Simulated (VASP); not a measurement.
Computed with PBE GGA, VASP's PBE PAW potentials (set 64) (plane waves; VASP).

VASP input:

### KPOINTS
```
kpoints
0
Gamma
  5 5 5
```

**INCAR**
```
SYSTEM = Li2Se
PREC = Accurate
ENCUT = 240
EDIFF = 1E-6
NELM = 100
ALGO = Normal
LREAL = .FALSE.
LASPH = .TRUE.
ISMEAR = 0
SIGMA = 0.01
GGA = PE
LMAXMIX = 4
LWAVE = .FALSE.
LCHARG = .FALSE.
ISIF = 2
```

File POSCAR:
```
Li2Se
1
    0.0000000000     3.0524020000     3.0524020000
    3.0524020000     0.0000000000     3.0524020000
    3.0524020000     3.0524020000     0.0000000000
Li Se
2 1
Direct
  0.7500000000   0.7500000000   0.7500000000
  0.2500000000   0.2500000000   0.2500000000
  0.0000000000   0.0000000000   0.0000000000
```

POTCAR, in this order: Li_sv Se (PBE.64 set). Program: vasp_std.

The resulting files:

File OSZICAR:
```
       N       E                     dE             d eps       ncg     rms          rms(c)
DAV:   1     0.222401890810E+02    0.22240E+02   -0.38359E+03   200   0.704E+02
DAV:   2    -0.106904947898E+02   -0.32931E+02   -0.31921E+02   232   0.143E+02
DAV:   3    -0.155468564480E+02   -0.48564E+01   -0.48532E+01   368   0.483E+01
DAV:   4    -0.155971964992E+02   -0.50340E-01   -0.50338E-01   240   0.587E+00
DAV:   5    -0.155982556861E+02   -0.10592E-02   -0.10592E-02   272   0.775E-01    0.435E+00
DAV:   6    -0.152065859653E+02    0.39167E+00   -0.54588E-01   204   0.362E+00    0.246E+00
DAV:   7    -0.152075763838E+02   -0.99042E-03   -0.25315E-01   208   0.286E+00    0.963E-01
DAV:   8    -0.152209417672E+02   -0.13365E-01   -0.24520E-02   214   0.128E+00    0.202E-01
DAV:   9    -0.152211440350E+02   -0.20227E-03   -0.12032E-03   228   0.306E-01    0.150E-01
DAV:  10    -0.152217171133E+02   -0.57308E-03   -0.14455E-03   206   0.222E-01    0.736E-02
DAV:  11    -0.152216914825E+02    0.25631E-04   -0.17943E-04   214   0.741E-02    0.208E-02
DAV:  12    -0.152216926050E+02   -0.11225E-05   -0.21605E-05   212   0.269E-02    0.890E-03
DAV:  13    -0.152216939384E+02   -0.13334E-05   -0.87294E-07   178   0.801E-03    0.615E-03
DAV:  14    -0.152216938798E+02    0.58633E-07   -0.41374E-07   110   0.400E-03
   1 F= -.15221694E+02 E0= -.15221694E+02  d E =-.312366E-80
```

**OUTCAR**
```
------------------------ aborting loop because EDIFF is reached ----------------------------------------
  FORCE on cell =-STRESS in cart. coord.  units (eV):
  Direction    XX          YY          ZZ          XY          YZ          ZX
  --------------------------------------------------------------------------------------
  Total       -1.8309558     -1.8309558     -1.8309558     -0.0000000     -0.0000000      0.0000000
  in kB      -51.5742913    -51.5742913    -51.5742913     -0.0000000     -0.0000000      0.0000000
  external PRESSURE =     -51.5742913 kB  Pullay stress =       0.0000000 kB
  volume of cell :       56.88
      direct lattice vectors                 reciprocal lattice vectors
     0.000000000  3.052402000  3.052402000    -0.163805423  0.163805423  0.163805423
     3.052402000  0.000000000  3.052402000     0.163805423 -0.163805423  0.163805423
     3.052402000  3.052402000  0.000000000     0.163805423  0.163805423 -0.163805423
 POSITION                                       TOTAL-FORCE (eV/Angst)
 -----------------------------------------------------------------------------------
      4.57860      4.57860      4.57860         0.000000     -0.000000     -0.000000
      1.52620      1.52620      1.52620        -0.000000      0.000000      0.000000
      0.00000      0.00000      0.00000         0.000000     -0.000000     -0.000000
 -----------------------------------------------------------------------------------
    total drift:                               -0.000000      0.000000      0.000000
  FREE ENERGIE OF THE ION-ELECTRON SYSTEM (eV)
  ---------------------------------------------------
  free  energy   TOTEN  =       -15.2216938798 eV

  energy  without entropy=      -15.2216938798  energy(sigma->0) =      -15.22169388
```
(Selected blocks of OUTCAR.)

At this cut-off the stress carries a Pulay error, which pulls relaxed volumes low.

The structure comes from a computed database's Li2Se entry; how it stands against other phases isn't given here. The cell was not relaxed at this level, and its volume differs by +4.6 % from the start's. The run is one of a series of settings (ENCUT = 240 against the base run), some of them coarse on purpose.
